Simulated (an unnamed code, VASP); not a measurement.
# Pt2SeS: VASP beside the unnamed code, part 2 of 2

Wanted: the spread between two codes on one cell, functional and k mesh. The cell is generated by rule, not measured, and may not be a known phase. Of the first pair: The cell is taken from a series of runs on this material, whose earlier steps may have relaxed, scaled, displaced or heated it; both programs get it as it stands.

VASP 6.6.1 and the unnamed code.

So far: The starting structure; VASP: relaxation of cell and atoms, PBEsol; the unnamed code: relaxation of cell and atoms, PBEsol; Differences.

**5. VASP: relaxation of cell and atoms, PBE**

Level of this step: PBE; plane waves and PAW (Pt, S, Se); invented cell (VASP).

The relaxed volume is the usual yardstick between codes: in a stiff, nearly cubic crystal its relative difference is about their pressure difference at one cell divided by the bulk modulus.

Input file INCAR:

```
SYSTEM = Pt2SeS
PREC = Accurate
ENCUT = 500
EDIFF = 1E-07
NELM = 120
ISMEAR = 0
SIGMA = 0.01
LREAL = .FALSE.
ALGO = Normal
GGA = PE
NBANDS = 22
LASPH = .TRUE.
LORBIT = 11
LWAVE = .FALSE.
LCHARG = .FALSE.
ISIF = 3
IBRION = 2
NSW = 80
EDIFFG = -0.005
GGA_COMPAT = .FALSE.
NELMIN = 4
EFERMI = MIDGAP
KPAR = 2
```

Input file POSCAR:

```
Pt2SeS
1.0
    3.6192724014      0.0000000000      0.0000000000
    0.0000000000      3.6192724014      0.0000000000
    0.0000000000      0.0000000000      6.2822483921
Pt S Se
2 1 1
Direct
    0.0000000000      0.5000000000      0.0103628613
    0.5000000000      0.0000000000      0.4896369783
    0.0000000000      0.0000000000      0.2499999198
    0.0000000000      0.0000000000      0.7499999198
```

Input file KPOINTS:

```
Automatic mesh
0
Gamma
8 8 6
0 0 0
```

PAW data sets: Pt, S and Se (PBE family, release 64).

Started as:

```console
> mpirun -np 2 vasp_std
```

Numbers of over 12 decimals in the logs are rounded to 6 here.

The program printed:

```text
[banner, memory and clock lines left out]
running    2 mpi-ranks, on    1 nodes
[...]
LDA part: xc-table for (Slater+PW92), standard interpolation
 POSCAR, INCAR and KPOINTS ok, starting setup
[...]
entering main loop
       N       E                     dE             d eps       ncg     rms          rms(c)
DAV:   1     0.173502582627E+03    0.17350E+03   -0.14752E+04  2640   0.127E+03
DAV:   2    -0.134308050591E+02   -0.18693E+03   -0.17495E+03  3150   0.252E+02
DAV:   3    -0.219241101442E+02   -0.84933E+01   -0.83499E+01  3278   0.539E+01
DAV:   4    -0.220477851091E+02   -0.12367E+00   -0.12361E+00  2940   0.726E+00
[...]
DAV:  13    -0.212116106855E+02    0.11771E-06   -0.26875E-06  3018   0.132E-02    0.525E-03
DAV:  14    -0.212116112550E+02   -0.56959E-06   -0.84702E-07  2970   0.679E-03    0.144E-03
DAV:  15    -0.212116112263E+02    0.28746E-07   -0.18806E-08  1788   0.114E-03
   1 F= -.21211611E+02 E0= -.21211611E+02  d E =-.212116E+02
[...]
N       E                     dE             d eps       ncg     rms          rms(c)
DAV:   1    -0.212116314374E+02   -0.20182E-04   -0.11165E-03  2640   0.208E-01    0.329E-02
DAV:   2    -0.212116139079E+02    0.17530E-04   -0.78814E-05  2760   0.727E-02    0.132E-02
DAV:   3    -0.212116129033E+02    0.10046E-05   -0.24051E-06  3060   0.121E-02    0.675E-03
DAV:   4    -0.212116129093E+02   -0.60272E-08   -0.14143E-06  2760   0.616E-03    0.342E-03
DAV:   5    -0.212116130712E+02   -0.16185E-06   -0.60484E-08  1446   0.217E-03    0.175E-03
DAV:   6    -0.212116132300E+02   -0.15886E-06   -0.26839E-08  1374   0.120E-03    0.204E-04
DAV:   7    -0.212116132215E+02    0.85502E-08   -0.34795E-09  1362   0.374E-04
   2 F= -.21211613E+02 E0= -.21211613E+02  d E =-.199517E-05
 trial-energy change:   -0.000002  1 .order   -0.000001   -0.000006    0.000003
 step:   0.7266(harm=  0.6312)  dis= 0.00018  next Energy=   -21.211614 (dE=-0.246E-05)
 reached required accuracy - stopping structural energy minimisation
```

OUTCAR, selected parts (step 5):

```text
  Total        0.0117798      0.0117798      0.0149105      0.0000000      0.0000000      0.0000000
  in kB        0.2294116      0.2294116      0.2903807      0.0000000      0.0000000      0.0000000
  external PRESSURE =       0.2497347 kB  Pullay stress =       0.0000000 kB

 POSITION                                       TOTAL-FORCE (eV/Angst)
 -----------------------------------------------------------------------------------
      0.00000      1.80956      0.06533         0.000000      0.000000      0.000987
      1.80956      0.00000      3.07518         0.000000      0.000000     -0.000987
      0.00000      0.00000      1.57025         0.000000      0.000000      0.000000
      0.00000      0.00000      4.71076         0.000000      0.000000     -0.000000
 -----------------------------------------------------------------------------------
    total drift:                                0.000000      0.000000      0.000000

  FREE ENERGIE OF THE ION-ELECTRON SYSTEM (eV)
  ---------------------------------------------------
  free  energy   TOTEN  =       -21.2116132215 eV

  energy  without entropy=      -21.2116132215  energy(sigma->0) =      -21.21161322

[... 2 parts as in an earlier step ...]

[... 2 further parts left out ...]
[key lines of the parts left out:]
E-fermi :   5.6239
```

**6. The unnamed code: relaxation of cell and atoms, PBE**

Its own start cell and the same functional and mesh now go to the unnamed code, which takes its cutoff from its data sets.

The two relaxations start from unlike cells of this crystal, so only their ends are compared.

Input file input.yaml:

```yaml
crystal:
  lattice:
    - [3.5591489253, 0.0, 0.0]
    - [0.0, 3.5591489253, 0.0]
    - [0.0, 0.0, 6.2359815821]
  atoms:
    - { symbol: Pt, position: [0.0, 0.5, 0.0107484095] }
    - { symbol: Pt, position: [0.5, 0.0, 0.4892515905] }
    - { symbol: S, position: [0.0, 0.0, 0.25] }
    - { symbol: Se, position: [0.0, 0.0, 0.75] }
kpoints:
  mp_grid: { grid: [8, 8, 6] }
hamiltonian:
  xc: pbe
scf:
  occupations: { method: fixed }
output:
  forces: true
  stress: true
  eigenvalues: true
relax:
  adjacent_minimum: "off"
  f_tol: 0.001
  max_steps: 60
  cell: { stress_tol: 0.01 }
```

Started as:

```console
> dft run input.yaml --threads 8 --pin off --max-ram 14336MiB --backend cpu --events-out ev --progress --plain --runs-dir out
```

The program printed:

```text
[...]
Crystal: 4 atoms, lattice volume = 78.995 Å³
Basis set: ecut = 420 eV, 1537 PW (Γ), exchange–correlation on 48×48×90 points (8 copies of the dense FFT grid, shifted against one another)
Bands: 35, of which v1, the nominal top of the filled ones, is band 29 counted from 1 (28 counted from 0)
Symmetry: 8 space group operations
[...]
k-points: 60 of 384 (time reversal used)
[...]
--- Relaxed structure (5 steps of the walk, 5 accepted, 1 SCFs on fresh bases) ---
[...]
cell:  # Å, volume = 82.3866 Å³
    - [3.621330, 0.0, 0]
    - [0.0, 3.621330, 0.0]
    - [0, 0.0, 6.282323]
  atoms:
    - { symbol: Pt, position: [0, 0.5, 0.010312] }
    - { symbol: Pt, position: [0.5, 0.0, 0.489688] }
    - { symbol: S, position: [0, 0.0, 0.25] }
    - { symbol: Se, position: [0, 0.0, 0.75] }
[key lines of the parts left out:]
SCF converged after 9 iterations
Free energy (F): -31418.583118 eV
Fermi energy:    11.658115 eV
P = ⅓ Tr σ = -0.0017 GPa (-0.017 kbar)
```

Wall time 22 s (8 threads of Arm Neoverse N1, shared host); peak memory 0.55 GiB.

**7. Differences**

What differs besides the data sets and the points named for the pairs above, as far as they apply: fixed occupations in the unnamed code, narrow Gaussian smearing in VASP; the data sets hold 58 valence electrons in the unnamed code (on its default PAW (the set named soft_2) files) and 32 in VASP. Total energies have different zeros and are not compared.

Both answers:

```tsv
quantity	unnamed code	VASP	difference
volume (Å³)	82.39	82.27	+0.14 %
edge a after relaxation, in the typed setting (Å)	3.621	3.619	+0.06 %
edge c after relaxation, in the typed setting (Å)	6.282	6.281	+0.02 %
```

**8. VASP: relaxation of cell and atoms, PBE with D3(BJ)**

The relaxed volume is the usual yardstick between codes: in a stiff, nearly cubic crystal its relative difference is about their pressure difference at one cell divided by the bulk modulus.

INCAR, as its differences from that of step 5:

```diff
@@ -10,2 +10,3 @@
 GGA = PE
+IVDW = 12
 NBANDS = 22
```

Input file POSCAR:

```
Pt2SeS
1.0
    3.5591490000      0.0000000000      0.0000000000
    0.0000000000      3.5591490000      0.0000000000
    0.0000000000      0.0000000000      6.2359820000
Pt S Se
2 1 1
Direct
    0.0000000000      0.5000000000      0.0107483472
    0.5000000000      0.0000000000      0.4892514924
    0.0000000000      0.0000000000      0.2499999198
    0.0000000000      0.0000000000      0.7499999198
```

KPOINTS is that of step 5.

Started as:

```console
> mpirun -np 2 vasp_std
```

The program printed:

```text
[... set-up lines as in an earlier step ...]
 entering main loop
       N       E                     dE             d eps       ncg     rms          rms(c)
DAV:   1     0.173609266612E+03    0.17361E+03   -0.14825E+04  2640   0.128E+03
DAV:   2    -0.132353239139E+02   -0.18684E+03   -0.17440E+03  3108   0.254E+02
DAV:   3    -0.218825650628E+02   -0.86472E+01   -0.84884E+01  3308   0.547E+01
DAV:   4    -0.220081580970E+02   -0.12559E+00   -0.12550E+00  3002   0.737E+00
[...]
DAV:  13    -0.211598386180E+02    0.68440E-06   -0.24431E-06  3012   0.128E-02    0.650E-03
DAV:  14    -0.211598390801E+02   -0.46209E-06   -0.57969E-07  3042   0.484E-03    0.156E-03
DAV:  15    -0.211598390666E+02    0.13503E-07   -0.38106E-08  1656   0.155E-03
   1 F= -.23069960E+02 E0= -.23069960E+02  d E =-.230700E+02
[... from here on, the cycles between the ionic steps are left out ...]
   2 F= -.23067009E+02 E0= -.23067009E+02  d E =0.295049E-02
   3 F= -.23073963E+02 E0= -.23073963E+02  d E =-.400259E-02
   4 F= -.23073961E+02 E0= -.23073961E+02  d E =-.400101E-02
   5 F= -.23074178E+02 E0= -.23074178E+02  d E =-.216762E-03
   6 F= -.23074275E+02 E0= -.23074275E+02  d E =-.314024E-03
   7 F= -.23074282E+02 E0= -.23074282E+02  d E =-.705699E-05
   8 F= -.23074286E+02 E0= -.23074286E+02  d E =-.108589E-04
   9 F= -.23074286E+02 E0= -.23074286E+02  d E =-.108787E-04
  10 F= -.23074287E+02 E0= -.23074287E+02  d E =-.107136E-05
 trial-energy change:   -0.000001  1 .order   -0.000002   -0.000007    0.000003
 step:   0.5529(harm=  0.7234)  dis= 0.00024  next Energy=   -23.074288 (dE=-0.182E-05)
 reached required accuracy - stopping structural energy minimisation
```

Parts of OUTCAR (step 8):

```text
 Edisp (eV)   -1.89563

 Edisp (eV)   -1.89536

  Total      -0.00387    -0.00387    -0.00425     0.00000     0.00000     0.00000
  in kB      -0.07798    -0.07798    -0.08558     0.00000     0.00000     0.00000
  external pressure =       -0.08 kB  Pullay stress =        0.00 kB

 POSITION                                       TOTAL-FORCE (eV/Angst)
 -----------------------------------------------------------------------------------
      0.00000      1.77938      0.06750         0.000000      0.000000     -0.002559
      1.77938      0.00000      3.07559         0.000000      0.000000      0.002559
      0.00000      0.00000      1.57154         0.000000      0.000000     -0.000000
      0.00000      0.00000      4.71463         0.000000      0.000000      0.000000
 -----------------------------------------------------------------------------------
    total drift:                               -0.000000      0.000000      0.000000

  FREE ENERGIE OF THE ION-ELECTRON SYSTEM (eV)
  ---------------------------------------------------
  free  energy   TOTEN  =       -23.0742869240 eV

  energy  without entropy=      -23.0742869240  energy(sigma->0) =      -23.07428692

[... 2 parts as in an earlier step ...]

[... 2 further parts left out ...]
[key lines of the parts left out:]
E-fermi :   6.1008
```

**9. The unnamed code: relaxation of cell and atoms, PBE with D3(BJ)**

The same cell, functional and mesh now go to the unnamed code, which takes its cutoff from its data sets.

The cell is taken from a series of runs on this material, whose earlier steps may have relaxed, scaled, displaced or heated it; both programs get it as it stands.

input.yaml, as its differences from that of step 6:

```diff
@@ -14,2 +14,3 @@
   xc: pbe
+  dispersion: d3bj
 scf:
```

Started as:

```console
> dft run input.yaml --threads 8 --pin off --max-ram 14336MiB --backend cpu --events-out ev --progress --plain --runs-dir out
```

The program printed:

```text
[...]
Crystal: 4 atoms, lattice volume = 78.995 Å³
Basis set: ecut = 420 eV, 1537 PW (Γ), exchange–correlation on 48×48×90 points (8 copies of the dense FFT grid, shifted against one another)
Bands: 35, of which v1, the nominal top of the filled ones, is band 29 counted from 1 (28 counted from 0)
Symmetry: 8 space group operations
[...]
k-points: 60 of 384 (time reversal used)
[...]
--- Relaxed structure (5 steps of the walk, 5 accepted, 1 SCFs on fresh bases) ---
[...]
cell:  # Å, volume = 79.7256 Å³
    - [3.561311, 0.0, 0]
    - [0.0, 3.561311, 0.0]
    - [0, 0.0, 6.286048]
  atoms:
    - { symbol: Pt, position: [0, 0.5, 0.010614] }
    - { symbol: Pt, position: [0.5, 0.0, 0.489386] }
    - { symbol: S, position: [0, 0.0, 0.25] }
    - { symbol: Se, position: [0, 0.0, 0.750000] }
[key lines of the parts left out:]
SCF converged after 8 iterations
Free energy (F): -31420.445325 eV
Fermi energy:    12.304101 eV
P = ⅓ Tr σ = -0.0045 GPa (-0.045 kbar)
```

Elapsed: 20 s, on 8 threads of Arm Neoverse N1, shared host; peak memory 0.55 GiB.

**10. Comparison**

What differs besides the data sets and the points named for the pairs above, as far as they apply: the data sets hold 58 valence electrons in the unnamed code (on its default PAW (the set named soft_2) files) and 32 in VASP. Total energies have different zeros and are not compared.

Both answers:

```tsv
quantity	unnamed code	VASP	difference
volume (Å³)	79.73	79.61	+0.14 %
edge a after relaxation, in the typed setting (Å)	3.561	3.559	+0.07 %
edge c after relaxation, in the typed setting (Å)	6.286	6.286	+0.00 %
```

**11. Outcome**

| Item | Value |
| --- | --- |
| difference in edge c after relaxation, in the typed setting (relaxation of cell and atoms, PBEsol) | -0.034 % |
| difference in volume (relaxation of cell and atoms, PBE) | 0.14 % |
| difference in volume (relaxation of cell and atoms, PBE with D3(BJ)) | 0.14 % |

The difference in volume is 0.14 % (relaxation of cell and atoms, PBE), within the 1.2 % picked in this series as the mark of a large difference, as far as the stopping tolerances let one tell. The data sets hold unlike numbers of valence electrons (58 in the unnamed code and 32 in VASP), so part of the differences may come from the potentials. 2 further pairs of this series are not shown here. Such differences can come from data sets, numerical settings and the points named under the comparisons, not from the functional's error against experiment.

[Lines on the potential files, build, host, timing and source positions are cut from VASP's logs without a mark.]

[Logs are printed without paths, hosts, clocks, repeated set-up lines and the standing remarks that a program may print on its own settings, such as how far it seeks lower states.]

[Hosts, paths, dates, database ids (printed as entryN), source tags and the programs' standing remarks are cut or masked in the printed files.]

[VASP runs that did not converge can be left out without a line of their own.]
